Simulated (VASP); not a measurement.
Set up this calculation in VASP 6.6.1, as the native input.

```
Task                   : relaxation of cell and atoms
Functional             : PBE
Potentials or basis    : VASP PAW PBE potentials, release 64 (Li_sv, Zn)
Cutoff                 : 600 eV
k mesh                 : 7 × 7 × 7
Occupations            : methfessel-paxton, width 0.2 eV
Spin                   : no spin polarisation
Further INCAR settings : ALGO = Normal; EDIFF = 1e-07; IBRION = 2; EDIFFG = -0.005; NSW = 40; ISIF = 3
```

The structure of Li3Zn lies in POSCAR:

```
Li3Zn
1.0
    4.0549600000      0.0000000000      0.0000000000
    0.0000000000      4.0549600000      0.0000000000
    0.0000000000      0.0000000000      4.0549600000
Li Zn
3 1
Direct
    0.5000000000      0.0000000000      0.0000000000
    0.0000000000      0.5000000000      0.0000000000
    0.0000000000      0.0000000000      0.5000000000
    0.5000000000      0.5000000000      0.5000000000
```

The cell was built by a generator and needn't be a form met in nature.

These files were run (other wordings do the same):

INCAR

```
SYSTEM = Li3Zn
PREC     = Accurate       ! precision mode
ENCUT    = 600            ! plane-wave cutoff, eV
EDIFF    = 1E-7           ! SCF threshold, eV
ISMEAR   = 1              ! smearing method
SIGMA    = 0.2            ! smearing width, eV
LREAL    = .False.        ! projectors in reciprocal space
LASPH    = .True.         ! aspherical terms in the spheres
NELM     = 100            ! most SCF steps
ALGO     = Normal         ! electronic algorithm
ISIF     = 3              ! what is computed and relaxed
LWAVE    = .False.        ! write WAVECAR
LCHARG   = .False.        ! write CHGCAR
GGA      = PE             ! functional
IBRION   = 2              ! ionic algorithm
NSW      = 40             ! ionic steps
EDIFFG   = -0.005         ! ionic threshold
```

KPOINTS

```
regular mesh
0
Gamma
  7 7 7
  0 0 0
```

Potentials or basis: VASP PAW PBE potentials, release 64 (Li_sv, Zn).

Launch:

```bash
$ cat potpaw_PBE.64/Li_sv/POTCAR potpaw_PBE.64/Zn/POTCAR > POTCAR
$ mpirun -np 1 vasp_std > vasp.out
```

Results of the run:

| Property | Result |
| --- | --- |
| Pressure after relaxing | 0.0 GPa |
| Band gap on the k mesh | none (metal or under the smearing width) |

Caveat: the cutoff is under 1.25 times the usual one of these potentials, so pressure, stress and relaxed cells hold a basis-set (Pulay) error; the relaxation stopped at its first step, so nothing moved.

Run time: 11 s on 1 thread of Intel(R) Xeon(R) Platinum 8488C (Sapphire Rapids) (shared host), peak memory 0.18 GiB.
